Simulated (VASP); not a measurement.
Computed with PBE GGA with D3 dispersion (zero damping), VASP's PBE PAW potentials (set 64) (plane waves; VASP).

A VASP calculation is set up with these files.

POSCAR:
```
TiSe2
6.0308520
  0.2925271512  -0.5066719001   0.0000000000
  0.2925271512   0.5066719001   0.0000000000
  0.0000000000   0.0000000000   1.0000000465
Ti Se
1 2
direct
  0.0000000000   0.0000000000   0.0000000000
  0.3333330000   0.6666670000   0.2559588712
  0.6666670000   0.3333330000   0.7440411288
```

KPOINTS:
```
k-points along high-symmetry lines
10
Line-mode
Reciprocal
  0.000000   0.000000   0.000000 ! GAMMA
  0.500000  -0.000000   0.000000 ! M

  0.500000  -0.000000   0.000000 ! M
  0.333333   0.333333   0.000000 ! K

  0.333333   0.333333   0.000000 ! K
  0.000000   0.000000   0.000000 ! GAMMA

  0.000000   0.000000   0.000000 ! GAMMA
  0.000000   0.000000   0.500000 ! A

  0.000000   0.000000   0.500000 ! A
  0.500000  -0.000000   0.500000 ! L

  0.500000  -0.000000   0.500000 ! L
  0.333333   0.333333   0.500000 ! H

  0.333333   0.333333   0.500000 ! H
  0.000000   0.000000   0.500000 ! A

  0.500000  -0.000000   0.500000 ! L
  0.500000  -0.000000   0.000000 ! M

  0.333333   0.333333   0.500000 ! H
  0.333333   0.333333   0.000000 ! K
```

INCAR:
```
ALGO = Normal
EDIFF = 1E-7
ENCUT = 520
GGA = PE
ICHARG = 11
ISMEAR = 0
IVDW = 11
LASPH = .TRUE.
LCHARG = .FALSE.
LMAXMIX = 4
LORBIT = 11
LREAL = .FALSE.
LWAVE = .FALSE.
NELM = 100
PREC = Accurate
SIGMA = 0.05
SYSTEM = TiSe2
```

POTCAR, in this order: Ti_sv Se (PBE.64 set). Program: vasp_std. Read from the step before: CHGCAR.

Output

### OUTCAR
```
 ion  position               nearest neighbor table
   1  0.000  0.000  0.000-   2 2.56   3 2.56   3 2.56   2 2.56   3 2.56   2 2.56
   2  0.333  0.667  0.256-   1 2.56   1 2.56   1 2.56
   3  0.667  0.333  0.744-   1 2.56   1 2.56   1 2.56
  LATTYP: Found a hexagonal cell.
 ALAT       =     3.5283759704
 C/A-ratio  =     1.7092430996
 Subroutine PRICEL returns:
 Original cell was already a primitive cell.
 Subroutine GETGRP returns: Found 12 space group operations
The static configuration has the point symmetry D_3d.
The dynamic configuration has the point symmetry D_3d.
 Subroutine INISYM returns: Found 12 space group operations
   k-points           NKPTS =     90   k-points in BZ     NKDIM =     90   number of bands    NBANDS=     16
   number of dos      NEDOS =    301   number of ions     NIONS =      3
   total plane-waves  NPLWV =  37632
   dimension x,y,z NGX =    28 NGY =   28 NGZ =   48
   dimension x,y,z NGXF=    56 NGYF=   56 NGZF=   96
   ions per type =               1   2
   PREC   = accura    normal or accurate (medium, high low for compatibility)
   ISTART =      0    job   : 0-new  1-cont  2-samecut
   ICHARG =     11    charge: 1-file 2-atom 10-const
   ISPIN  =      1    spin polarized calculation?
   LNONCOLLINEAR =      F non collinear calculations
   LSORBIT =      F    spin-orbit coupling
   INIWAV =      1    electr: 0-lowe 1-rand  2-diag
   ENCUT  =  520.0 eV  38.22 Ry    6.18 a.u.   6.56  6.56 11.21*2*pi/ulx,y,z
   NELM   =    100;   NELMIN=  2; NELMDL= -5     # of ELM steps
   EDIFF  = 0.1E-06   stopping-criterion for ELM
   LREAL  =      F    real-space projection
   NLSPLINE    = F    spline interpolate recip. space projectors
   LMAXMIX     =    4 max onsite mixed and CHGCAR
   VOSKOWN=      0    Vosko Wilk Nusair interpolation
   EDIFFG = 0.1E-05   stopping-criterion for IOM
   NSW    =      0    number of steps for IOM
   NBLOCK =      1;   KBLOCK =      1    inner block; outer block
   IBRION =     -1    ionic relax: 0-MD 1-quasi-New 2-CG
   NFREE  =      0    steps in history (QN), initial steepest desc. (CG)
   ISIF   =      2    stress and relaxation
   ISYM   =      2    0-nonsym 1-usesym 2-fastsym
...
```

### OSZICAR
```
       N       E                     dE             d eps       ncg     rms          rms(c)
DAV:   1     0.192626502715E+03    0.19263E+03   -0.11881E+04  2880   0.148E+03
DAV:   2    -0.306736023413E+00   -0.19293E+03   -0.19133E+03  3304   0.370E+02
DAV:   3    -0.168904110189E+02   -0.16584E+02   -0.15901E+02  4680   0.976E+01
DAV:   4    -0.173240916450E+02   -0.43368E+00   -0.43294E+00  3368   0.160E+01
DAV:   5    -0.173455948442E+02   -0.21503E-01   -0.21498E-01  4480   0.276E+00
DAV:   6    -0.173457968504E+02   -0.20201E-03   -0.20200E-03  3352   0.253E-01
DAV:   7    -0.173458019398E+02   -0.50894E-05   -0.50888E-05  4560   0.336E-02
DAV:   8    -0.173458019886E+02   -0.48824E-07   -0.49318E-07  3424   0.326E-03
   1 F= -.18102506E+02 E0= -.18100774E+02  d E =-.346381E-02
```

### OUTCAR
```
 val. band max:        5.0440272730   @ k =   0.2778   0.0000   0.0000

 cond. band min:       5.0846248366   @ k =   0.0000   0.0000   0.5000



 k-point     1 :       0.0000    0.0000    0.0000
  band No.  band energies     occupation
      1     -52.8402      2.00000
      2     -29.0654      2.00000
      3     -29.0519      2.00000
      4     -29.0519      2.00000
      5      -9.1492      2.00000
      6      -7.7445      2.00000
      7      -0.5533      2.00000
      8       2.5256      2.00000
      9       2.5257      2.00000
     10       4.9497      1.99912
     11       5.2459      0.00000
     12       5.2459      0.00000
     13       5.3023      0.00000
     14       5.3023      0.00000
     15       5.4013      0.00000
     16       8.0881      0.00000

 k-point     2 :       0.0556    0.0000    0.0000
  band No.  band energies     occupation
      1     -52.8400      2.00000
      2     -29.0648      2.00000
      3     -29.0546      2.00000
      4     -29.0525      2.00000
      5      -9.1155      2.00000
      6      -7.7325      2.00000
      7      -0.5084      2.00000
      8       2.4402      2.00000
      9       2.5351      2.00000
     10       4.7551      2.00000
     11       4.9152      1.99998
     12       4.9498      1.99911
     13       5.3331      0.00000
     14       5.6053      0.00000
     15       5.6230      0.00000
     16       7.9653      0.00000

 k-point     3 :       0.1111    0.0000    0.0000
  band No.  band energies     occupation
      1     -52.8393      2.00000
      2     -29.0633      2.00000
      3     -29.0622      2.00000
      4     -29.0543      2.00000
      5      -9.0162      2.00000
      6      -7.6977      2.00000
      7      -0.3753      2.00000
      8       2.2170      2.00000
      9       2.5607      2.00000
     10       4.0188      2.00000
     11       4.5601      2.00000
     12       4.8839      2.00000
     13       5.2870      0.00000
     14       5.8058      0.00000
...
```

The density is held fixed in this step, so its total energy and stress have no physical meaning.

The compound is TiSe2 in the 1T layered structure. It was relaxed first.
